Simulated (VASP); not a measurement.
OSZICAR of a VASP run on Na$_{2}$S (antifluorite):

### OSZICAR
```
       N       E                     dE             d eps       ncg     rms          rms(c)
DAV:   1     0.155106252391E+03    0.15511E+03   -0.10514E+04   448   0.147E+03
DAV:   2     0.734168270806E+01   -0.14776E+03   -0.14559E+03   466   0.375E+02
DAV:   3    -0.554521272181E+01   -0.12887E+02   -0.12807E+02   580   0.106E+02
DAV:   4    -0.578126952776E+01   -0.23606E+00   -0.23593E+00   496   0.157E+01
DAV:   5    -0.578636553392E+01   -0.50960E-02   -0.50954E-02   612   0.239E+00    0.354E+00
DAV:   6    -0.496291272764E+01    0.82345E+00   -0.19068E+00   490   0.708E+00    0.279E+00
DAV:   7    -0.491132099110E+01    0.51592E-01   -0.21744E-01   516   0.239E+00    0.191E+00
DAV:   8    -0.491406460986E+01   -0.27436E-02   -0.17630E-02   472   0.129E+00    0.655E-01
DAV:   9    -0.491391823717E+01    0.14637E-03   -0.25992E-04   580   0.146E-01    0.574E-01
DAV:  10    -0.491511150242E+01   -0.11933E-02   -0.74786E-03   448   0.536E-01    0.477E-01
DAV:  11    -0.491475381135E+01    0.35769E-03   -0.75089E-04   478   0.198E-01    0.194E-01
DAV:  12    -0.491472846302E+01    0.25348E-04   -0.96215E-05   460   0.714E-02    0.377E-02
DAV:  13    -0.491472207588E+01    0.63871E-05   -0.32742E-05   540   0.409E-02    0.240E-03
DAV:  14    -0.491472206814E+01    0.77414E-08   -0.19104E-06   496   0.950E-03    0.810E-03
DAV:  15    -0.491472200862E+01    0.59528E-07   -0.56704E-07   508   0.449E-03
   1 F= -.49147220E+01 E0= -.49147220E+01  d E =-.700492E-15
```

Task: Which electronic solver shows in the log?

Result: It is blocked Davidson (ALGO = Normal, or the opening steps of other solvers). The INCAR had ALGO = Normal.

Task: Can the final energy be trusted as converged?

Result: The calculation finished and met its thresholds. It stopped with EDIFF = 1E-7, NELM = 100 (rev-vdW-DF2, plane waves, VASP's PBE PAW potentials (set 64)).

The compound is Na2S in the antifluorite structure. This cell is one point of a volume scan, at 1.03 of the reference volume.
